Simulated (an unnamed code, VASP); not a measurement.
# ZnIn2 in two plane-wave programs

Wanted: the spread between two codes on one cell, functional and k mesh. The cell is generated by rule, not measured, and may not be a known phase. The cell is taken from a series of runs on this material, whose earlier steps may have relaxed, scaled, displaced or heated it; both programs get it as it stands.

Calculated with the unnamed code; plane waves, with VASP 6.6.1 beside it; PBEsol.

## Step 1: The starting structure

The structure is hexagonal, space group P6/mmm (No. 191). Conventional cell: a = 3.656 Å, b = 3.656 Å, c = 4.175 Å, α = 90.00°, β = 90.00°, γ = 120.00°. Zn has 12 In at 2.97 Å nearest. Nearest to In lie 3 In at 2.11 Å and 6 Zn at 2.97 Å. Farther neighbours are not listed.

## Step 2: unnamed code: single point, PBEsol, pair 1

Unnamed-code runs on norm-conserving files, of PseudoDojo where its log says so.

With cell and atoms fixed, the geometry can't cause a difference; cores, projectors, grids and the points listed under the comparison can.

Input file input.yaml:

```yaml
crystal:
  lattice:
    - [3.65627, 0.0, 0.0]
    - [-1.82814, 3.16642, 0.0]
    - [0.0, 0.0, 4.17538]
  atoms:
    - { symbol: Zn, position: [0.0, 0.0, 0.0] }
    - { symbol: In, position: [0.3333333333, 0.6666666667, 0.5] }
    - { symbol: In, position: [0.6666666667, 0.3333333333, 0.5] }
kpoints:
  mp_grid: { grid: [6, 6, 4] }
hamiltonian:
  xc: pbesol
  pseudopotentials: { kind: nc }
scf:
  occupations: { method: gaussian, width: 0.1 }
output:
  forces: true
  stress: true
  eigenvalues: true
```

Command:

```console
> dft run input.yaml --threads 8 --pin off --max-ram 14336MiB --backend cpu --events-out ev --progress --plain --runs-dir out
```

Numbers of over 12 decimals in the logs are rounded to 6 here.

Output:

```text
Engine: dft, aarch64-unknown-linux-gnu
Pseudopotentials: kind: nc
Pseudopotential: Zn, nc, valence charge 20, recommended cutoff 1142.878222 eV (normal), Zn.nc.paw (PseudoDojo's, or run here from an input of PseudoDojo's: the run reads no file of this project's for it)
Pseudopotential: In, nc, valence charge 13, recommended cutoff 952.398519 eV (normal), In.nc.paw (PseudoDojo's, or run here from an input of PseudoDojo's: the run reads no file of this project's for it)
Functional definition: PBEsol
  exchange = pbesol_x
  correlation = pbesol_c
Crystal: 3 atoms, lattice volume = 48.340 Å³
Basis set: ecut = 1142.878222 eV, 4205 PW (Γ), exchange–correlation on 90×90×96 points (8 copies of the dense FFT grid, shifted against one another)
Bands: 28, of which v1, the nominal top of the filled ones, is band 23 counted from 1 (22 counted from 0)
Symmetry: 24 space group operations
Space group: P6/mmm (ITA 191), of the structure as read, at distance tolerance 3.6e-5 Å
k-points: 21 of 144
Non-local potential: Zn, projectors of the file, l = 0: 2, l = 1: 2, l = 2: 2
Non-local potential: In, projectors of the file, l = 0: 2, l = 1: 2, l = 2: 2
Initial density: superposition of atomic densities (chi_scale 0.1, normalization cell, long waves kept (reshape's long-wave potential 0.00 eV rms))
Initial wavefunctions: pseudopotential atomic-orbital guess
Functional: x = pbesol(κ = 0.804, μ = 0.123457), c = pbesol(β = 0.046)
SCF iter   1: F=—  HF=-9283.163900 eV  |F-HF|=—  |Δ(HF+E_count)|=         —  Δρ=4.98e-2  dr2=9.70e-1  ethr=3.10e-3  ⟨swp⟩=7.0  Hψ=2870  notcnv=0
preconditioner: auto → Resta (q_TF=auto, 2.706 Å⁻¹)  ε∞=5.0  [insulator: Δε(μ)=0.105 eV  Ē_g=16.376 eV  σ=0.100 eV  W_gap=0.51  n_scr=20 (ndim 8)  ℏωp=32.9 eV  f_vac=0.000  D(μ)=2.36/eV (n_scr^D=20)  ε∞_Penn≈5.0]
SCF iter   2: F=—  HF=-9282.834492 eV  |F-HF|=—  |Δ(HF+E_count)|=   3.29e-1  Δρ=2.19e-2  dr2=1.86e-1  ethr=2.11e-3  ⟨swp⟩=2.7  Hψ=1192  notcnv=0  defer=20
SCF iter   3: F=—  HF=-9282.768352 eV  |F-HF|=—  |Δ(HF+E_count)|=   6.61e-2  Δρ=5.27e-3  dr2=9.58e-3  ethr=4.05e-4  ⟨swp⟩=2.0  Hψ=1046  notcnv=0  defer=20
SCF iter   4: F=—  HF=-9282.766545 eV  |F-HF|=—  |Δ(HF+E_count)|=   1.81e-3  Δρ=1.90e-3  dr2=7.83e-4  ethr=2.08e-5  ⟨swp⟩=2.1  Hψ=865  notcnv=0  defer=18
SCF iter   5: F=—  HF=-9282.766436 eV  |F-HF|=—  |Δ(HF+E_count)|=   1.09e-4  Δρ=3.07e-4  dr2=1.88e-5  ethr=1.70e-6  ⟨swp⟩=2.3  Hψ=1087  notcnv=0  defer=18
SCF iter   6: F=—  HF=-9282.766685 eV  |F-HF|=—  |Δ(HF+E_count)|=   2.49e-4  Δρ=6.31e-5  dr2=1.19e-6  ethr=4.08e-8  ⟨swp⟩=3.6  Hψ=1279  notcnv=0  defer=18
SCF iter   7: F=-9282.766685 eV  HF=-9282.766685 eV  |F-HF|=9.38e-9  |Δ(HF+E_count)|=   3.21e-7  Δρ=9.36e-6  dr2=4.57e-8  ethr=2.17e-10  ⟨swp⟩=14.4  Hψ=4095  notcnv=0
SCF 1 converged in 7 iterations: F = -9282.766685 eV  dr2 = 4.57e-8
SCF converged after 7 iterations
Free energy (F): -9282.766685 eV
Harris-Foulkes:  -9282.766685 eV  (|F-HF|=9.38e-9)
Internal energy: -9282.756391 eV  (E = F + TS)
E sigma→0 (E₀):  -9282.761538 eV
Entropy (-TS):   -0.010294 eV (-3.431 meV/atom)
Fermi energy:    17.342583 eV
--- Per-component energies (eV) ---
  E_band       = -387.747613
  E_kinetic    = 4786.269030
  E_local      = -7180.644827  (includes V_loc(G=0)·N_el)
  E_nonlocal   = -2078.875441
  E_hartree    = 2706.761703
  E_xc         = -1695.907930
  E_vxc        = -1328.012878  (∫ρ·V_xc dr)
  E_ewald      = -5820.358926
  E_smearing   = -0.010294  (= −TS)
  E_closure    = -0.000000  (closes the sum)
  Σ components = -9282.766685   (vs F -9282.766685, Δ=0.00e0)
--- Forces (eV/Å), atoms counted from 1 ---
  atom   1  Zn     0.00000000     0.00000000     0.00000000
  atom   2  In    -0.00000000     0.00000000    -0.00000000
  atom   3  In     0.00000000    -0.00000000     0.00000000
  max |Σ_I F_I| component: 9.25e-18 eV/Å
--- Stress (GPa, compression-positive) ---
      153.345979      -0.000000       0.000000
       -0.000000     153.345979       0.000000
        0.000000       0.000000       5.126523
  P = ⅓ Tr σ = 103.9395 GPa (1039.395 kbar)
--- Band table (eV; the first three rows and the last of 21) ---
  k-point 0: bands = [... 19 lower, 9.8962, 13.6545, 16.7229, 20.5325, 20.5326, 21.7240, 21.7240, 23.2432, ... 1 higher]
  k-point 1: bands = [... 19 lower, 9.8842, 11.0156, 20.3516, 20.7674, 20.7674, 22.2921, 22.2921, 23.5845, ... 1 higher]
  k-point 2: bands = [... 19 lower, 9.8982, 9.8982, 21.0452, 21.0452, 23.4480, 23.4681, 23.4682, 24.7581, ... 1 higher]
  k-point 20: bands = [... 19 lower, 11.8875, 11.9135, 11.9135, 14.7818, 15.1727, 15.1727, 27.4402, 28.7298, ... 1 higher]
```

Run time: 0.73 s. Hardware: 8 threads of Arm Neoverse V2, shared host; peak memory 0.53 GiB.

The run ends at a pressure of 103.94 GPa.

## Step 3: VASP: single point, PBEsol, pair 1

The same cell, functional, mesh and smearing now go to VASP, with its own data sets.

Lines of VASP's logs that name or quote its potential files are left out.

Input file INCAR:

```
SYSTEM = ZnIn2
PREC = Accurate
ENCUT = 500
EDIFF = 1E-06
NELM = 120
ISMEAR = 0
SIGMA = 0.1
LREAL = .FALSE.
ALGO = Normal
GGA = PS
NBANDS = 25
LORBIT = 11
LWAVE = .FALSE.
LCHARG = .FALSE.
ISIF = 2
LASPH = .TRUE.
GGA_COMPAT = .FALSE.
KPAR = 2
```

Input file POSCAR:

```
ZnIn2
1.0
    3.6562700000      0.0000000000      0.0000000000
   -1.8281400000      3.1664200000      0.0000000000
    0.0000000000      0.0000000000      4.1753800000
Zn In
1 2
Direct
    0.0000000000      0.0000000000      0.0000000000
    0.3333333333      0.6666666667      0.5000000000
    0.6666666667      0.3333333333      0.5000000000
```

Input file KPOINTS:

```
Automatic mesh
0
Gamma
6 6 4
0 0 0
```

PAW data sets: Zn and In_d (PBE family, release 64).

Command:

```console
> mpirun -np 2 vasp_std
```

Output:

```text
[banner, memory and clock lines left out]
running    2 mpi-ranks, on    1 nodes
 distrk:  each k-point on    1 cores,    2 groups
 distr:  one band on    1 cores,    1 groups

 POSCAR found type information on POSCAR ZnIn
 POSCAR found :  2 types and       3 ions
|                                                                             |
|               ----> ADVICE to this user running VASP <----                  |
|                                                                             |
|     You enforced a specific xc type in the INCAR file but a different       |
|     [... a line on the potential file left out ...]
|     I HOPE YOU KNOW WHAT YOU ARE DOING!                                     |
|                                                                             |

 LDA part: xc-table for (Slater+PW92), standard interpolation
 POSCAR, INCAR and KPOINTS ok, starting setup
 FFT: planning ... GRIDC
 FFT: planning ... GRID_SOFT
 FFT: planning ... GRID
 WAVECAR not read
 entering main loop
       N       E                     dE             d eps       ncg     rms          rms(c)
DAV:   1     0.317149136369E+03    0.31715E+03   -0.19320E+04  1066   0.248E+03
DAV:   2     0.277191253468E+02   -0.28943E+03   -0.28469E+03  1050   0.455E+02
DAV:   3     0.256463757036E+01   -0.25154E+02   -0.24912E+02  1177   0.156E+02
DAV:   4     0.184846902480E+01   -0.71617E+00   -0.71538E+00  1293   0.268E+01
DAV:   5     0.181720234405E+01   -0.31267E-01   -0.31265E-01  1563   0.492E+00    0.138E+01
DAV:   6     0.246779611661E+01    0.65059E+00   -0.13868E+00  1156   0.234E+01    0.748E+00
DAV:   7     0.263149508437E+01    0.16370E+00   -0.37061E-01  1518   0.973E+00    0.162E+00
DAV:   8     0.265160629246E+01    0.20111E-01   -0.28449E-02  1524   0.225E+00    0.920E-01
DAV:   9     0.265596808410E+01    0.43618E-02   -0.51375E-03  1298   0.825E-01    0.129E-01
DAV:  10     0.265608330266E+01    0.11522E-03   -0.89154E-04  1380   0.531E-01    0.386E-02
DAV:  11     0.265610425627E+01    0.20954E-04   -0.79788E-05  1573   0.111E-01    0.401E-02
DAV:  12     0.265610550273E+01    0.12465E-05   -0.43038E-06  1020   0.239E-02    0.515E-03
DAV:  13     0.265610621766E+01    0.71494E-06   -0.85109E-07   773   0.988E-03
   1 F= 0.26561062E+01 E0= 0.26613602E+01  d E =-.105079E-01
```

From OUTCAR (step 3):

```text
ion  position               nearest neighbor table
   1  0.000  0.000  0.000-   3 2.97   3 2.97   2 2.97   2 2.97   3 2.97   3 2.97   2 2.97   2 2.97
                             2 2.97   3 2.97   2 2.97   3 2.97
   2  0.333  0.667  0.500-   3 2.11   3 2.11   3 2.11   1 2.97   1 2.97   1 2.97   1 2.97   1 2.97
                             1 2.97
   3  0.667  0.333  0.500-   2 2.11   2 2.11   2 2.11   1 2.97   1 2.97   1 2.97   1 2.97   1 2.97
                             1 2.97

  LATTYP: Found a hexagonal cell.
 ALAT       =     3.6562700000
 C/A-ratio  =     1.1419780268

 Subroutine GETGRP returns: Found 24 space group operations
 (whereof 24 operations were pure point group operations)

The static configuration has the point symmetry D_6h.

 Found     21 irreducible k-points:

   k-points           NKPTS =     21   k-points in BZ     NKDIM =     21   number of bands    NBANDS=     25

   dimension x,y,z NGX =    28 NGY =   28 NGZ =   30
   dimension x,y,z NGXF=    56 NGYF=   56 NGZF=   60

   ENCUT  =  500.0 eV  36.75 Ry    6.06 a.u.   6.67  6.67  7.61*2*pi/ulx,y,z

   NELECT =      38.0000    total number of electrons

 k-points in reciprocal lattice and weights: Automatic mesh
   0.00000000  0.00000000  0.00000000       0.007
   0.16666667  0.00000000  0.00000000       0.042
   0.33333333  0.00000000  0.00000000       0.042
   0.50000000  0.00000000  0.00000000       0.021
   0.16666667  0.16666667  0.00000000       0.042
   0.33333333  0.16666667  0.00000000       0.083
   0.33333333  0.33333333  0.00000000       0.014
   0.00000000  0.00000000  0.25000000       0.014
   0.16666667  0.00000000  0.25000000       0.083
[...]
0.33333333  0.16666667  0.50000000       0.083
   0.33333333  0.33333333  0.50000000       0.014

 average (electrostatic) potential at core
       1 -29.2552       2 -92.2952       3 -92.2952

 E-fermi :  10.4335

 k-point     1 :       0.0000    0.0000    0.0000
  band No.  band energies     occupation
    ...
     14       2.8952      2.00000
     15       2.9567      2.00000
     16       2.9567      2.00000
     17       6.7123      2.00000
     18       9.8081      2.00000
     19      13.6709      0.00000
     20      13.6709      0.00000
     21      14.8472      0.00000
     22      14.8472      0.00000
     23      16.1609      0.00000
    ...

 k-point     2 :       0.1667    0.0000    0.0000
  band No.  band energies     occupation
    ...
     15       2.9334      2.00000
     16       2.9557      2.00000
     17       7.4526      2.00000
     18       9.5509      2.00000
     19      10.4007      1.35741
     20      11.4218      0.00000
     21      14.2994      0.00000
     22      17.3718      0.00000
     23      18.5769      0.00000
     24      18.9882      0.00000
    ...

 k-point     3 :       0.3333    0.0000    0.0000
  band No.  band energies     occupation
    ...
     15       2.9537      2.00000
     16       3.0174      2.00000
     17       5.6558      2.00000
     18       9.3590      2.00000
     19       9.4194      2.00000
     20      10.8781      0.00000
     21      13.6533      0.00000
     22      15.3072      0.00000
     23      16.1784      0.00000
     24      18.4048      0.00000
    ...

  Total       46.3027898     46.3027107      1.5343541     -0.0000731      0.0000000      0.0000000
  in kB     1534.6698294   1534.6672092     50.8549678     -0.0024233      0.0000000      0.0000000
  external PRESSURE =    1040.0640021 kB  Pullay stress =       0.0000000 kB

  energy-cutoff  :      500.00
  volume of cell :       48.34
      direct lattice vectors                 reciprocal lattice vectors
     3.656270000  0.000000000  0.000000000     0.273502777  0.157907469  0.000000000
    -1.828140000  3.166420000  0.000000000     0.000000000  0.315814074  0.000000000
     0.000000000  0.000000000  4.175380000     0.000000000  0.000000000  0.239499159

 POSITION                                       TOTAL-FORCE (eV/Angst)
 -----------------------------------------------------------------------------------
      0.00000      0.00000      0.00000        -0.000000      0.000000      0.000000
     -0.00000      2.11095      2.08769        -0.000000      0.000000     -0.000000
      1.82813      1.05547      2.08769         0.000000     -0.000000      0.000000
 -----------------------------------------------------------------------------------
    total drift:                               -0.000000      0.000000     -0.000000

  FREE ENERGIE OF THE ION-ELECTRON SYSTEM (eV)
  ---------------------------------------------------
  free  energy   TOTEN  =         2.6561062177 eV

  energy  without entropy=        2.6666141473  energy(sigma->0) =        2.66136018

 total charge
# of ion       s       p       d       tot
------------------------------------------
    1        0.653   0.377   9.742  10.772
    2        1.109   1.447  10.047  12.603
    3        1.109   1.447  10.047  12.603
--------------------------------------------------
tot          2.871   3.271  29.837  35.979

[... 3 further parts left out ...]
```

The run ends at a pressure of 104.01 GPa.

## Step 4: Differences

Known differences besides the potentials themselves: the data sets hold 46 valence electrons in the unnamed code (on norm-conserving files, of PseudoDojo where its log says so) and 38 in VASP; the cutoff is 1142.88 eV in the unnamed code and 500 eV in VASP. Total energies have different zeros and are not compared.

Both answers:

| quantity | unnamed code | VASP | difference |
| --- | --- | --- | --- |
| pressure (GPa) | 103.94 | 104.01 | -0.07 |

## Step 5: VASP: single point, PBEsol, pair 2

A single point takes one fixed geometry, so differences don't come from the geometry; what else differs is listed under the comparison. The cell compared in this pair holds 68.67 Å³, against 48.34 Å³ for the pair before.

INCAR, as its differences from that of step 3:

```diff
@@ -5,4 +5,4 @@
 NELM = 120
-ISMEAR = 0
-SIGMA = 0.1
+ISMEAR = 1
+SIGMA = 0.2
 LREAL = .FALSE.
```

Input file POSCAR:

```
ZnIn2
1.0
    5.1494920370      0.0000040657      0.0000000000
   -2.5747495395      4.4595888878      0.0000000000
    0.0000000000      0.0000000000      2.9900494017
Zn In
1 2
Direct
    0.0000000000      0.0000000000      0.0000000000
    0.3333333333      0.6666666667      0.6070216431
    0.6666666667      0.3333333333      0.3929783569
```

Input file KPOINTS:

```
Automatic mesh
0
Gamma
12 12 16
0 0 0
```

Command:

```console
> mpirun -np 2 vasp_std
```

Output:

```text
[banner, memory and clock lines left out]
running    2 mpi-ranks, on    1 nodes
[...]
[... a notice as in an earlier step ...]

 LDA part: xc-table for (Slater+PW92), standard interpolation
 POSCAR, INCAR and KPOINTS ok, starting setup
[...]
entering main loop
       N       E                     dE             d eps       ncg     rms          rms(c)
DAV:   1     0.288921310935E+03    0.28892E+03   -0.18890E+04 12790   0.215E+03
DAV:   2     0.143835743249E+02   -0.27454E+03   -0.27052E+03 12775   0.419E+02
DAV:   3    -0.670780990615E+01   -0.21091E+02   -0.20951E+02 15261   0.140E+02
DAV:   4    -0.723387691201E+01   -0.52607E+00   -0.52577E+00 15415   0.232E+01
[...]
DAV:  10    -0.702848979929E+01    0.73626E-05   -0.13273E-04 19127   0.104E-01    0.407E-02
DAV:  11    -0.702849114734E+01   -0.13481E-05   -0.21020E-05 17353   0.485E-02    0.116E-02
DAV:  12    -0.702849050358E+01    0.64376E-06   -0.35484E-06 12557   0.160E-02
   1 F= -.70284905E+01 E0= -.70291371E+01  d E =0.193987E-02
```

Hardware: 2 MPI ranks of Intel Xeon 6975P-C (Granite Rapids), shared host.

OUTCAR, selected parts (step 5):

```text
  Total       -0.3502711     -0.3502711      0.2109587      0.0000000      0.0000000      0.0000000
  in kB       -8.1729168     -8.1729168      4.9223246      0.0000000      0.0000000      0.0000000
  external PRESSURE =      -3.8078363 kB  Pullay stress =       0.0000000 kB

 POSITION                                       TOTAL-FORCE (eV/Angst)
 -----------------------------------------------------------------------------------
      0.00000      0.00000      0.00000         0.000000      0.000000      0.000000
     -0.00000      2.97306      1.81502         0.000000     -0.000000      0.128131
      2.57474      1.48653      1.17502        -0.000000      0.000000     -0.128131
 -----------------------------------------------------------------------------------
    total drift:                                0.000000     -0.000000      0.000000

  FREE ENERGIE OF THE ION-ELECTRON SYSTEM (eV)
  ---------------------------------------------------
  free  energy   TOTEN  =        -7.0284905036 eV

  energy  without entropy=       -7.0304303720  energy(sigma->0) =       -7.02913713

[... 3 further parts left out ...]
[key lines of the parts left out:]
E-fermi :   6.1572
```

The run ends at a pressure of -0.38 GPa, with forces up to 0.13 eV/Å.

## Step 6: unnamed code: single point, PBEsol, pair 2

The same cell, functional, mesh and smearing now go to the unnamed code, which takes its cutoff from its data sets.

The cell is taken from a series of runs on this material, whose earlier steps may have relaxed, scaled, displaced or heated it; both programs get it as it stands.

input.yaml, the sections that differ from step 2:

```yaml
crystal:
  lattice:
    - [5.149492037, 4.0657e-06, 0.0]
    - [-2.5747495395, 4.4595888878, 0.0]
    - [0.0, 0.0, 2.9900494017]
  atoms:
    - { symbol: Zn, position: [0.0, 0.0, 0.0] }
    - { symbol: In, position: [0.3333333333, 0.6666666667, 0.6070216431] }
    - { symbol: In, position: [0.6666666667, 0.3333333333, 0.3929783569] }
kpoints:
  mp_grid: { grid: [12, 12, 16] }
scf:
  occupations: { method: methfessel_paxton, width: 0.2 }
# hamiltonian, output: as in step 2
```

Command:

```console
> dft run input.yaml --threads 8 --pin off --max-ram 14336MiB --backend cpu --events-out ev --progress --plain --runs-dir out
```

Output:

```text
[...]
Crystal: 3 atoms, lattice volume = 68.665 Å³
Basis set: ecut = 1142.878222 eV, 6035 PW (Γ), exchange–correlation on 120×120×72 points (8 copies of the dense FFT grid, shifted against one another)
Bands: 28, of which v1, the nominal top of the filled ones, is band 23 counted from 1 (22 counted from 0)
Symmetry: 12 space group operations
[...]
k-points: 255 of 2304
[...]
k-point 0: bands = [... 19 lower, 4.3097, 8.5068, 9.5794, 10.0297, 10.0297, 10.7709, 10.7709, 18.9287, ... 1 higher]
  k-point 1: bands = [... 19 lower, 4.2992, 8.5633, 9.6316, 10.1029, 10.1029, 10.8471, 10.8471, 17.5353, ... 1 higher]
  k-point 2: bands = [... 19 lower, 4.2697, 8.7346, 9.7894, 10.3198, 10.3198, 11.0734, 11.0734, 15.6805, ... 1 higher]
  k-point 254: bands = [... 19 lower, 8.2490, 8.2490, 8.9692, 8.9692, 9.3373, 9.8202, 15.9487, 16.3386, ... 1 higher]
[key lines of the parts left out:]
SCF converged after 9 iterations
Free energy (F): -9292.484587 eV
Fermi energy:    11.082350 eV
P = ⅓ Tr σ = -0.3164 GPa (-3.164 kbar)
```

Run time: 10 s. Hardware: 8 threads of Arm Neoverse V2, shared host; peak memory 1.5 GiB.

The run ends at a pressure of -0.32 GPa, with forces up to 0.13 eV/Å.

## Step 7: Comparison

What differs besides the data sets and the points named for the pairs above, as far as they apply: the data sets hold 46 valence electrons in the unnamed code (on norm-conserving files, of PseudoDojo where its log says so) and 38 in VASP. Total energies have different zeros and are not compared.

Compared:

| quantity | unnamed code | VASP | difference |
| --- | --- | --- | --- |
| pressure (GPa) | -0.32 | -0.38 | +0.06 |

Forces (eV/Å; atoms numbered as in POSCAR):

| atom | unnamed code x, y, z | VASP x, y, z |
| --- | --- | --- |
| Zn1 | 0.000, 0.000, 0.000 | 0.000, 0.000, 0.000 |
| In2 | 0.000, 0.000, 0.131 | 0.000, 0.000, 0.128 |
| In3 | 0.000, 0.000, -0.131 | 0.000, 0.000, -0.128 |

The forces differ by 1.2 meV/Å r.m.s., which is 2.0 % of the r.m.s. force of 0.060 eV/Å (both taken over all components).

[end of part 1 of 2]

[Lines on the potential files, build, host, timing and source positions are cut from VASP's logs without a mark.]

[Logs are printed without paths, hosts, clocks, repeated set-up lines and the standing remarks that a program may print on its own settings, such as how far it seeks lower states.]

[Hosts, paths, dates, database ids (printed as entryN), source tags and the programs' standing remarks are cut or masked in the printed files.]

[VASP runs that did not converge can be left out without a line of their own.]
